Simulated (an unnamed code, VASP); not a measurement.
# CuSe2 in two plane-wave programs, part 2 of 2

Wanted: the spread between two codes on one cell, functional and k mesh. Of the first pair: The structure shown is the start of the unnamed-code relaxation below; VASP solves that cell, so the two are compared at the walk's first step.

VASP 6.6.1 and the unnamed code.

So far: Set-up; the unnamed code: relaxation, PBE; VASP: single point, PBE, start cell, pair 1.

### Step 3. VASP: single point, PBE, start cell, pair 1 (continued)

Level of this step: PBE, no spin polarisation; plane waves and PAW (Cu, Se) (VASP).

Numbers of over 12 decimals in the logs are rounded to 6 here.

Parts of OUTCAR (step 3):

```text
ion  position               nearest neighbor table
   1  0.000  0.000  0.319-   2 2.54   2 2.54   3 2.54   2 2.54   3 2.54   3 2.54
   2  0.333  0.667  0.369-   1 2.54   1 2.54   1 2.54
   3  0.667  0.333  0.269-   1 2.54   1 2.54   1 2.54

  LATTYP: Found a hexagonal cell.
 ALAT       =     3.5560000000
 C/A-ratio  =     8.3751535433

 Subroutine GETGRP returns: Found 12 space group operations
 (whereof  6 operations were pure point group operations)

The static configuration has the point symmetry C_3v.
 The point group associated with its full space group is D_3d.

 Found     12 irreducible k-points:

   k-points           NKPTS =     12   k-points in BZ     NKDIM =     12   number of bands    NBANDS=     17

   dimension x,y,z NGX =    28 NGY =   28 NGZ =  224
   dimension x,y,z NGXF=    56 NGYF=   56 NGZF=  448

   ENCUT  =  520.0 eV  38.22 Ry    6.18 a.u.   6.61  6.61 55.37*2*pi/ulx,y,z

   NELECT =      23.0000    total number of electrons

 k-points in reciprocal lattice and weights: Automatic mesh
   0.00000000  0.00000000  0.00000000       0.012
   0.11111111  0.00000000  0.00000000       0.074
   0.22222222  0.00000000  0.00000000       0.074
   0.33333333 -0.00000000  0.00000000       0.074
   0.44444444  0.00000000  0.00000000       0.074
   0.11111111  0.11111111  0.00000000       0.074
   0.22222222  0.11111111  0.00000000       0.148
   0.33333333  0.11111111  0.00000000       0.148
   0.44444444  0.11111111  0.00000000       0.074
   0.22222222  0.22222222  0.00000000       0.074
   0.33333333  0.22222222  0.00000000       0.148
   0.33333333  0.33333333  0.00000000       0.025

 dipolmoment           0.000000      0.000000      0.000011 electrons x Angstroem

 average (electrostatic) potential at core
       1 -75.5101       2 -62.1478       3 -62.1478

 E-fermi :  -3.7811

 k-point     1 :       0.0000    0.0000    0.0000
  band No.  band energies     occupation
    ...
      5      -7.4938      2.00000
      6      -6.8244      2.00000
      7      -6.8244      2.00000
      8      -6.3745      2.00000
      9      -4.9460      2.00000
     10      -3.3291      0.00000
     11      -3.3291      0.00000
     12      -2.6316      0.00000
     13      -2.6316      0.00000
     14       0.5698      0.00000
    ...

 k-point     2 :       0.1111    0.0000    0.0000
  band No.  band energies     occupation
    ...
      6      -6.8774      2.00000
      7      -6.8373      2.00000
      8      -6.4299      2.00000
      9      -4.7930      2.00000
     10      -4.0974      2.00000
     11      -3.5546      0.00002
     12      -3.3101      0.00000
     13      -2.7019      0.00000
     14       0.9769      0.00000
     15       1.5579      0.00000
    ...

 k-point     3 :       0.2222    0.0000    0.0000
  band No.  band energies     occupation
    ...
      8      -6.5836      2.00000
      9      -5.3060      2.00000
     10      -4.7599      2.00000
     11      -4.1329      2.00000
     12      -4.0796      2.00000
     13      -2.8582      0.00000
     14       1.6819      0.00000
     15       1.7513      0.00000
     16       2.1470      0.00000
     17       2.6066      0.00000

  Total       -2.2718136     -2.2718131     -1.9316269      0.0000000     -0.0000000     -0.0000000
  in kB      -11.1602687    -11.1602662     -9.4891039      0.0000000     -0.0000000     -0.0000000
  external PRESSURE =     -10.6032129 kB  Pullay stress =       0.0000000 kB

  energy-cutoff  :      520.00
  volume of cell :      326.14
      direct lattice vectors                 reciprocal lattice vectors
     3.556000000  0.000000000  0.000000000     0.281214848  0.162359486  0.000000000
    -1.778000000  3.079586000  0.000000000     0.000000000  0.324718972  0.000000000
     0.000000000  0.000000000 29.782046000     0.000000000  0.000000000  0.033577277

 POSITION                                       TOTAL-FORCE (eV/Angst)
 -----------------------------------------------------------------------------------
      0.00000      0.00000      9.49551        -0.000000     -0.000000      0.000000
      0.00000      2.05306     10.99102        -0.000000      0.000000     -0.649047
      1.77800      1.02653      8.00000         0.000000      0.000000      0.649047
 -----------------------------------------------------------------------------------
    total drift:                               -0.000000     -0.000329      0.000610

  FREE ENERGIE OF THE ION-ELECTRON SYSTEM (eV)
  ---------------------------------------------------
  free  energy   TOTEN  =       -10.1310390993 eV

  energy  without entropy=      -10.1244116038  energy(sigma->0) =      -10.12772535

 vacuum level on the upper side and lower side of the slab         1.796         1.795

 total charge
# of ion       s       p       d       tot
------------------------------------------
    1        0.387   0.375   9.077   9.840
    2        1.497   2.161   0.029   3.687
    3        1.497   2.161   0.029   3.687
--------------------------------------------------
tot          3.380   4.698   9.135  17.213

[... 3 further parts left out ...]
```

This run has no spin polarisation, so a moment on Cu, if there is one, isn't seen. Its electron count is odd, so without a moment it is a metal by construction.

### Step 4. Comparison

Known differences besides the potentials themselves: the unnamed code cuts the interaction across the vacuum, VASP repeats the sheet with a dipole correction (LDIPOL); the data sets hold 51 valence electrons in the unnamed code (on its default PAW (the set named soft_2) files) and 23 in VASP; the cutoff is 420 eV in the unnamed code and 520 eV in VASP. Total energies have different zeros and are not compared.

Forces (eV/Å; atoms numbered as in POSCAR):

```csv
atom,"unnamed code x, y, z","VASP x, y, z"
Cu1,"0.000, 0.000, 0.000","0.000, 0.000, 0.000"
Se2,"0.000, 0.000, -0.679","0.000, 0.000, -0.649"
Se3,"0.000, 0.000, 0.679","0.000, 0.000, 0.649"
```

The forces differ by 14 meV/Å r.m.s., which is 4.6 % of the r.m.s. force of 0.306 eV/Å (both taken over all components). Where the cell holds vacuum, a pressure given here is an average over it and none of the material.

### Step 5. The unnamed code: relaxation, PBE

This run makes the geometry at which the two programs are then compared.

The structure compared here is the end of the unnamed-code relaxation.

This is the run of step 2 again, met here at its other cell.

### Step 6. VASP: single point, PBE, relaxed cell, pair 2

The same cell, functional, mesh and smearing now go to VASP, with its own data sets.

Contents of INCAR:

```
SYSTEM = CuSe2
PREC = Accurate
ENCUT = 520
EDIFF = 1E-06
NELM = 120
ISMEAR = -1
SIGMA = 0.02
LREAL = .FALSE.
ALGO = Normal
GGA = PE
NBANDS = 17
LASPH = .TRUE.
LORBIT = 11
LWAVE = .FALSE.
LCHARG = .FALSE.
ISIF = 2
LDIPOL = .TRUE.
IDIPOL = 3
DIPOL = 0.5 0.5 0.319
LVHAR = .TRUE.
GGA_COMPAT = .FALSE.
NELMDL = -8
```

Contents of POSCAR:

```
CuSe2
1.0
    3.4509541446      0.0000000000      0.0000000000
   -1.7254770723      2.9886139565      0.0000000000
    0.0000000000      0.0000000000     29.7820460273
Cu Se
1 2
Direct
    0.0000000000      0.0000000000      0.3188334172
    0.3333333333      0.6666666667      0.3674061846
    0.6666666667      0.3333333333      0.2702606498
```

Contents of KPOINTS:

```
Automatic mesh
0
Gamma
9 9 1
0 0 0
```

The projector-augmented-wave data sets are Cu and Se (PBE family, release 64).

Run with:

```bash
$ mpirun -np 1 vasp_std
```

What it wrote:

```text
[... set-up lines as in an earlier step ...]
 entering main loop
       N       E                     dE             d eps       ncg     rms          rms(c)
DAV:   1     0.177466938982E+03    0.17747E+03   -0.71610E+03   408   0.961E+02
DAV:   2     0.108605978058E+02   -0.16661E+03   -0.15623E+03   494   0.225E+02
DAV:   3    -0.118420538457E+02   -0.22703E+02   -0.21609E+02   588   0.823E+01
DAV:   4    -0.130304568469E+02   -0.11884E+01   -0.11812E+01   542   0.277E+01
[...]
DAV:  23    -0.102324062202E+02   -0.66748E-05   -0.10601E-06   386   0.334E-02    0.155E-03
DAV:  24    -0.102324092543E+02   -0.30341E-05   -0.24881E-07   406   0.131E-02    0.850E-04
DAV:  25    -0.102324101651E+02   -0.91077E-06   -0.92516E-08   435   0.617E-03
   1 F= -.10232410E+02 E0= -.10229287E+02  d E =-.624540E-02
```

Parts of OUTCAR (step 6):

```text
  Total        0.0640132      0.0640132      0.0764944      0.0000000      0.0000000      0.0000000
  in kB        0.3339001      0.3339001      0.3990036      0.0000000      0.0000000      0.0000000
  external PRESSURE =       0.3556012 kB  Pullay stress =       0.0000000 kB

 POSITION                                       TOTAL-FORCE (eV/Angst)
 -----------------------------------------------------------------------------------
      0.00000      0.00000      9.49551        -0.000000      0.000000     -0.000000
     -0.00000      1.99241     10.94211        -0.000000      0.000000      0.033097
      1.72548      0.99620      8.04892         0.000000      0.000000     -0.033097
 -----------------------------------------------------------------------------------
    total drift:                               -0.000000     -0.000000     -0.000026

  FREE ENERGIE OF THE ION-ELECTRON SYSTEM (eV)
  ---------------------------------------------------
  free  energy   TOTEN  =       -10.2324101651 eV

  energy  without entropy=      -10.2261647691  energy(sigma->0) =      -10.22928747

[... 1 part as in an earlier step ...]

[... 2 further parts left out ...]
[key lines of the parts left out:]
E-fermi :  -3.5431
```

### Step 7. Comparison

What differs besides the data sets and the points named for the pairs above, as far as they apply: the data sets hold 51 valence electrons in the unnamed code (on its default PAW (the set named soft_2) files) and 23 in VASP. Total energies have different zeros and are not compared.

The largest component of a force difference here is 34 meV/Å. Where the cell holds vacuum, a pressure given here is an average over it and none of the material.

### Step 8. Outcome

| Quantity | Value |
| --- | --- |
| r.m.s. force difference (single point, PBE, start cell, pair 1) | 4.6 % of the r.m.s. force |
| r.m.s. force difference (single point, PBE, relaxed cell, pair 2) | 16 meV/Å |

What this shows: The r.m.s. force difference is 4.6 % of the r.m.s. force (single point, PBE, start cell, pair 1), beyond the 3 % picked in this series as the mark of a large difference. The data sets hold unlike numbers of valence electrons (51 in the unnamed code and 23 in VASP), so part of the differences may come from the potentials. What causes the difference of the single point, PBE, start cell, pair 1 pair stays open here. What causes the difference of the single point, PBE, relaxed cell, pair 2 pair stays open here. Such differences can come from data sets, numerical settings and the points named under the comparisons, not from the functional's error against experiment.

[Lines on the potential files, build, host, timing and source positions are cut from VASP's logs without a mark.]

[Logs are printed without paths, hosts, clocks, repeated set-up lines and the standing remarks that a program may print on its own settings, such as how far it seeks lower states.]

[Hosts, paths, dates, database ids (printed as entryN), source tags and the programs' standing remarks are cut or masked in the printed files.]

[VASP runs that did not converge can be left out without a line of their own.]
